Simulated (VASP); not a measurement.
Input:

```xyz
12
Lattice="3.0648 0.0000 0.0000 0.0000 4.3342 0.0000 0.0000 0.0000 24.2089" Properties=species:S:1:pos:R:3 pbc="T T T"
Ti     0.0000     0.0000     8.2735
Ti     1.5324     2.1671     9.8059
Ti     0.0000     0.0000    11.3383
Ti     1.5324     2.1671    12.8706
Ti     0.0000     0.0000    14.4030
Ti     1.5324     2.1671    15.9354
C      1.5324     0.0000     9.8059
C      0.0000     2.1671     8.2735
C      1.5324     0.0000    12.8706
C      0.0000     2.1671    11.3383
C      1.5324     0.0000    15.9354
C      0.0000     2.1671    14.4030
```

Computed with PBE GGA, VASP's PBE PAW potentials (set 64) (plane waves; VASP). Run with PREC = Normal, EDIFF = 1E-5, 450 eV cut-off, 9×7×1 Γ-centred mesh, first-order Methfessel-Paxton smearing of 0.10 eV, potentials Ti_sv C.

At this cut-off the stress carries a Pulay error, which pulls relaxed volumes low.

Question: The ions are relaxed. Give the cell that the relaxation ends in.

Answer: 
```xyz
12
Lattice="3.0648 0.0000 0.0000 0.0000 4.3342 0.0000 0.0000 0.0000 24.2089" Properties=species:S:1:pos:R:3 pbc="T T T"
Ti     0.0000     0.0000     8.4288
Ti     1.5324     2.1671     9.7592
Ti     0.0000     0.0000    11.3922
Ti     1.5324     2.1671    12.8167
Ti     0.0000     0.0000    14.4498
Ti     1.5324     2.1671    15.7801
C      1.5324     0.0000     9.7523
C      0.0000     2.1671     8.3082
C      1.5324     0.0000    12.8477
C      0.0000     2.1671    11.3613
C      1.5324     0.0000    15.9007
C      0.0000     2.1671    14.4566
```

Question: How much energy does the relaxation gain?

Answer: The energy (σ→0) changes by -44.0 meV/atom, in 14 ionic steps.

```tsv
step	E(σ→0) (eV)	max force (eV/Å)	pressure (GPa)	volume (Å³)
1	-105.7751	2.415	-2.85	321.58
2	-106.2498	0.400	-1.43	321.58
3	-106.2501	0.407	-1.40	321.58
4	-106.2814	0.221	-1.16	321.58
5	-106.2903	0.232	-0.94	321.58
6	-106.2905	0.231	-0.91	321.58
7	-106.2969	0.128	-0.70	321.58
8	-106.2977	0.176	-0.59	321.58
9	-106.3015	0.104	-0.45	321.58
10	-106.3024	0.052	-0.36	321.58
11	-106.3025	0.052	-0.34	321.58
12	-106.3031	0.045	-0.31	321.58
13	-106.3031	0.050	-0.30	321.58
14	-106.3033	0.019	-0.30	321.58
```

The cell is a thin slab with vacuum, built from TiC (rock salt): (110) face.
